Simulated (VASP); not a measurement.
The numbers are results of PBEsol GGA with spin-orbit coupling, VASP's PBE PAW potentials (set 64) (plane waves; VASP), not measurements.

Input for VASP

KPOINTS:
```
Automatic mesh
0
Gamma
 5 5 5
```

**INCAR**
```
# general
SYSTEM        = ZnCu2GeS4
PREC          = Accurate
ENCUT         = 300
LREAL         = .FALSE.
LASPH         = .TRUE.   # aspherical one-centre terms

# electronic loop
EDIFF         = 1E-6
NELM          = 100   # most electronic steps
ALGO          = Normal   # blocked Davidson
LMAXMIX       = 4   # l cut-off of mixed one-centre charges

# smearing
ISMEAR        = -1   # Fermi-Dirac
SIGMA         = 0.05

# functional
GGA           = PS
GGA_COMPAT    = .FALSE.

# spin
MAGMOM        = 24*0.0
LSORBIT       = .TRUE.
LNONCOLLINEAR = .TRUE.

# ions
ISIF          = 2   # forces and stress, cell fixed

# output
LWAVE         = .FALSE.
LCHARG        = .FALSE.
LORBIT        = 11
```

### POSCAR
```
ZnCu2GeS4
5.2471030
 -0.4974285811   0.4974285811   1.0000000000
  0.4974285811  -0.4974285811   1.0000000000
  0.4974285811   0.4974285811  -1.0000000000
Zn Cu Ge S
1 2 1 4
Cartesian
  0.0000000000   0.0000000000   0.0000000000
  0.4974285811   0.0000000000   0.5000000000
 -0.0000000000   0.4974285811   0.5000000000
  0.0000000000   0.0000000000   1.0000000000
  0.2415214733   0.2415214733   1.2547000000
  0.2415214733  -0.2415214733   0.7453000000
  0.2559071078   0.2559071078   0.2547000000
 -0.2415214733   0.2415214733   0.7453000000
```

POTCAR, in this order: Zn Cu Ge_d S (PBE.64 set). Program: vasp_ncl.

What VASP printed:

OUTCAR:
```
 ion  position               nearest neighbor table
   1  0.000  0.000  0.000-   7 2.32   6 2.32   8 2.32   5 2.32
   2  0.250  0.750  0.500-   5 2.25   8 2.25   7 2.25   6 2.25
   3  0.750  0.250  0.500-   5 2.25   6 2.25   7 2.25   8 2.25
   4  0.500  0.500  0.000-   6 2.24   7 2.24   8 2.24   5 2.24
   5  0.870  0.870  0.486-   4 2.24   3 2.25   2 2.25   1 2.32
   6  0.130  0.615  0.000-   4 2.24   3 2.25   2 2.25   1 2.32
   7  0.385  0.385  0.514-   4 2.24   3 2.25   2 2.25   1 2.32
   8  0.615  0.130  0.000-   4 2.24   2 2.25   3 2.25   1 2.32
  LATTYP: Found a body centered tetragonal cell.
 ALAT       =     5.2201180000
 C/A-ratio  =     2.0103388467
 Subroutine PRICEL returns:
 Original cell was already a primitive cell.
 Subroutine GETGRP returns: Found  8 space group operations
The static configuration has the point symmetry D_2d.
The dynamic configuration has the point symmetry D_2d.
The overall configuration has the point symmetry D_2d.
 Subroutine INISYM returns: Found  8 space group operations
 Subroutine IBZKPT returns following result:
 Found     24 irreducible k-points:

 Following reciprocal coordinates:
            Coordinates               Weight
  0.000000  0.000000  0.000000      1.000000
  0.200000  0.000000  0.000000      8.000000
  0.400000 -0.000000  0.000000      8.000000
  0.200000  0.200000  0.000000      4.000000
 -0.200000 -0.200000  0.000000      4.000000
  0.400000  0.200000  0.000000      8.000000
 -0.400000 -0.200000 -0.000000      8.000000
 -0.400000  0.200000 -0.000000      8.000000
  0.400000 -0.200000  0.000000      8.000000
 -0.200000  0.200000  0.000000      4.000000
  0.400000  0.400000  0.000000      4.000000
 -0.400000 -0.400000 -0.000000      4.000000
 -0.400000  0.400000  0.000000      4.000000
  0.200000  0.200000  0.200000      4.000000
 -0.200000 -0.200000 -0.200000      4.000000
 -0.200000  0.200000  0.200000      4.000000
 -0.400000  0.400000  0.200000      8.000000
 -0.200000  0.400000  0.200000      8.000000
 -0.400000 -0.400000  0.200000      4.000000
  0.400000  0.400000 -0.200000      4.000000
 -0.200000 -0.400000  0.200000      8.000000
 -0.200000 -0.200000  0.200000      2.000000
 -0.400000  0.400000  0.400000      4.000000
 -0.400000 -0.400000  0.400000      2.000000
   k-points           NKPTS =     24   k-points in BZ     NKDIM =     24   number of bands    NBANDS=     86
   number of dos      NEDOS =    301   number of ions     NIONS =      8
   total plane-waves  NPLWV =  46656
   dimension x,y,z NGX =    36 NGY =   36 NGZ =   36
   dimension x,y,z NGXF=    72 NGYF=   72 NGZF=   72
   ions per type =               1   2   1   4
   PREC   = accura    normal or accurate (medium, high low for compatibility)
   ISTART =      0    job   : 0-new  1-cont  2-samecut
   ICHARG =      2    charge: 1-file 2-atom 10-const
   ISPIN  =      1    spin polarized calculation?
   LNONCOLLINEAR =      T non collinear calculations
   LSORBIT =      T    spin-orbit coupling
   INIWAV =      1    electr: 0-lowe 1-rand  2-diag
   ENCUT  =  300.0 eV  22.05 Ry    4.70 a.u.   9.06  9.06  9.06*2*pi/ulx,y,z
   NELM   =    100;   NELMIN=  2; NELMDL= -5     # of ELM steps
   EDIFF  = 0.1E-05   stopping-criterion for ELM
   LREAL  =      F    real-space projection
   NLSPLINE    = F    spline interpolate recip. space projectors
   LMAXMIX     =    4 max onsite mixed and CHGCAR
   VOSKOWN=      0    Vosko Wilk Nusair interpolation
   EDIFFG = 0.1E-04   stopping-criterion for IOM
   NSW    =      0    number of steps for IOM
   NBLOCK =      1;   KBLOCK =      1    inner block; outer block
   IBRION =     -1    ionic relax: 0-MD 1-quasi-New 2-CG
   NFREE  =      0    steps in history (QN), initial steepest desc. (CG)
   ISIF   =      2    stress and relaxation
   ISYM   =      2    0-nonsym 1-usesym 2-fastsym
...
```

OSZICAR:
```
       N       E                     dE             d eps       ncg     rms          rms(c)
DAV:   1     0.708254635013E+03    0.70825E+03   -0.21664E+04  4912   0.196E+03
DAV:   2     0.112931147567E+03   -0.59532E+03   -0.56624E+03  4136   0.629E+02
DAV:   3    -0.243552554046E+02   -0.13729E+03   -0.13205E+03  4836   0.218E+02
DAV:   4    -0.386199474983E+02   -0.14265E+02   -0.14040E+02  5616   0.775E+01
DAV:   5    -0.392142548070E+02   -0.59431E+00   -0.59111E+00  5848   0.178E+01    0.200E+01
DAV:   6    -0.391537802420E+02    0.60475E-01   -0.45382E+01  6216   0.113E+02    0.140E+01
DAV:   7    -0.362835795720E+02    0.28702E+01   -0.13725E+01  5688   0.972E+01    0.848E+00
DAV:   8    -0.366882654655E+02   -0.40469E+00   -0.64631E+00  6384   0.306E+01    0.462E+00
DAV:   9    -0.364755550491E+02    0.21271E+00   -0.16155E+00  5514   0.239E+01    0.716E-01
DAV:  10    -0.364807224370E+02   -0.51674E-02   -0.12452E-01  6080   0.438E+00    0.352E-01
DAV:  11    -0.364813740017E+02   -0.65156E-03   -0.11459E-02  6504   0.106E+00    0.209E-01
DAV:  12    -0.364816950588E+02   -0.32106E-03   -0.13091E-03  5440   0.324E-01    0.106E-01
DAV:  13    -0.364816216378E+02    0.73421E-04   -0.51427E-04  5640   0.397E-01    0.473E-02
DAV:  14    -0.364816286470E+02   -0.70091E-05   -0.11104E-04  5592   0.525E-02    0.268E-02
DAV:  15    -0.364816245008E+02    0.41462E-05   -0.33161E-05  6656   0.108E-01    0.102E-02
DAV:  16    -0.364816265343E+02   -0.20335E-05   -0.11427E-05  5560   0.217E-02    0.336E-03
DAV:  17    -0.364816264150E+02    0.11928E-06   -0.23819E-07  2562   0.425E-03
   1 F= -.36481626E+02 E0= -.36481598E+02  d E =-.567840E-04  mag=    -0.0000     0.0000     0.0000
```

OUTCAR:
```
------------------------ aborting loop because EDIFF is reached ----------------------------------------
  FORCE on cell =-STRESS in cart. coord.  units (eV):
  Direction    XX          YY          ZZ          XY          YZ          ZX
  --------------------------------------------------------------------------------------
  Total        0.7412914      0.7412914      0.7446532      0.0000000      0.0000000      0.0000000
  in kB        8.3065233      8.3065233      8.3441948      0.0000000      0.0000000      0.0000000
  external PRESSURE =       8.3190804 kB  Pullay stress =       0.0000000 kB
  volume of cell :      142.98
      direct lattice vectors                 reciprocal lattice vectors
    -2.610059000  2.610059000  5.247103000     0.000000000  0.191566551  0.095290678
     2.610059000 -2.610059000  5.247103000     0.191566551  0.000000000  0.095290678
     2.610059000  2.610059000 -5.247103000     0.191566551  0.191566551  0.000000000
  FREE ENERGIE OF THE ION-ELECTRON SYSTEM (eV)
  ---------------------------------------------------
  free  energy   TOTEN  =       -36.4816264150 eV

  energy  without entropy=      -36.4815696311  energy(sigma->0) =      -36.48159802

 total charge

# of ion       s       p       d       tot
------------------------------------------
    1        0.541   0.498   9.790  10.830
    2        0.401   0.436   9.257  10.094
    3        0.401   0.436   9.257  10.094
    4        1.094   1.180  10.160  12.433
    5        1.316   2.396   0.000   3.713
    6        1.316   2.396   0.000   3.713
    7        1.316   2.396   0.000   3.713
    8        1.316   2.396   0.000   3.713
--------------------------------------------------
tot          7.702  12.135  38.464  58.302

 magnetization (x)

# of ion       s       p       d       tot
------------------------------------------
    1        0.000   0.000   0.000   0.000
    2       -0.000  -0.000   0.000  -0.000
    3        0.000  -0.000   0.000  -0.000
    4       -0.000   0.000   0.000   0.000
    5        0.000  -0.000   0.000  -0.000
    6        0.000  -0.000   0.000  -0.000
    7       -0.000   0.000   0.000   0.000
    8       -0.000   0.000   0.000   0.000
--------------------------------------------------
tot         -0.000  -0.000   0.000  -0.000

 magnetization (y)

# of ion       s       p       d       tot
------------------------------------------
    1        0.000   0.000   0.000   0.000
    2       -0.000   0.000  -0.000  -0.000
    3        0.000   0.000  -0.000  -0.000
    4        0.000  -0.000   0.000  -0.000
    5       -0.000   0.000   0.000   0.000
    6        0.000  -0.000   0.000  -0.000
    7        0.000  -0.000   0.000  -0.000
    8       -0.000   0.000   0.000   0.000
--------------------------------------------------
tot          0.000  -0.000  -0.000  -0.000

 magnetization (z)

# of ion       s       p       d       tot
------------------------------------------
    1       -0.000   0.000   0.000   0.000
    2        0.000   0.000  -0.000  -0.000
    3       -0.000  -0.000   0.000   0.000
    4       -0.000   0.000   0.000  -0.000
    5        0.000  -0.000   0.000  -0.000
    6        0.000  -0.000   0.000  -0.000
    7        0.000   0.000   0.000   0.000
    8       -0.000   0.000   0.000   0.000
--------------------------------------------------
tot         -0.000   0.000   0.000   0.000

 Ion:    1  E_soc:     -0.0084072

 Ion:    2  E_soc:     -0.0112728

 Ion:    3  E_soc:     -0.0112728

 Ion:    4  E_soc:     -0.0158149

 Ion:    5  E_soc:     -0.0018153

 Ion:    6  E_soc:     -0.0018153

 Ion:    7  E_soc:     -0.0018153

 Ion:    8  E_soc:     -0.0018153
```
(Selected blocks of OUTCAR.)

At this cut-off the stress carries a Pulay error, which pulls relaxed volumes low.

The structure comes from a computed database's ZnCu2GeS4 entry; how it stands against other phases isn't given here. The cell was not relaxed at this level. The run is one of a series of settings (GGA_COMPAT = .FALSE., LNONCOLLINEAR = .TRUE., LSORBIT = .TRUE., MAGMOM = 0.0 0.0 0.0 0.0 0.0 0.0 0.0 0.0 0.0 0.0 0.0 0.0 0.0 0.0 0.0 0.0 0.0 0.0 0.0 0.0 0.0 0.0 0.0 0.0, program vasp_ncl against the base run), some of them coarse on purpose.
